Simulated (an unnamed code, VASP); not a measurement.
## BeZnSe2: VASP beside the unnamed code

```
Be Zn Se
1.0
     3.81868   -0.01146    0.00000
    -1.91926    3.31280    0.00000
     0.00000    0.00000    6.32189
Be Zn Se
1 1 2
Cartesian
  -0.0089 2.2047 0.0054
  1.9066 1.0966 3.1923
  -0.0008 2.2047 2.2365
  1.9020 1.0966 5.6291
```

Change from the starting cell: shear_xy strain -0.6%.

Alike in both runs: task single point; functional PBE; k mesh 12 × 12 × 4; occupations fermi-dirac, width 0.02 eV; no spin polarisation.

```csv
,VASP,unnamed code
version,VASP 6.6.1,unnamed code
potentials or method,"VASP PAW PBE potentials, release 64 (Be, Zn, Se)","plane waves, PAW"
plane-wave cutoff (eV),520,420
valence electrons in the cell,26,46
```

The unnamed code gave:

| Item | Value |
| --- | --- |
| gap on the k mesh at the Fermi level (eV) | 2.23 |
| pressure (GPa) | 1.5 |
| largest component of the traceless stress (GPa) | 0.21 |
| rms of the force components (eV/Å) | 0.061 |

**Question.** Estimate VASP's values.

**Answer.** gap on the k mesh at the Fermi level (eV): 2.23; pressure (GPa): 1.8; largest component of the traceless stress (GPa): 0.21; rms of the force components (eV/Å): 0.067.

Atom by atom the forces differ by 0.006 eV/Å (rms over components). The two sets of potentials don't hold the same shells in valence.

A k mesh can miss the band edges.

Run times:

|  | VASP | unnamed code |
| --- | --- | --- |
| wall time | not given | 9 s |
| run on | 1 core | 4 threads |
| processor | Intel Xeon Platinum 8259CL (Skylake/Cascade Lake) | not recorded |
| launch command | `mpirun -np 1 vasp_std > vasp.out` | `dft run input.yaml --threads 4 --pin off --max-ram 3686MiB --backend cpu --events-out ev --progress --plain --runs-dir out` |

Each run was timed once on a host shared with other jobs, which can slow it. A time includes anything else that the run computed. The unnamed code was a development build. These times show the scale of the cost.
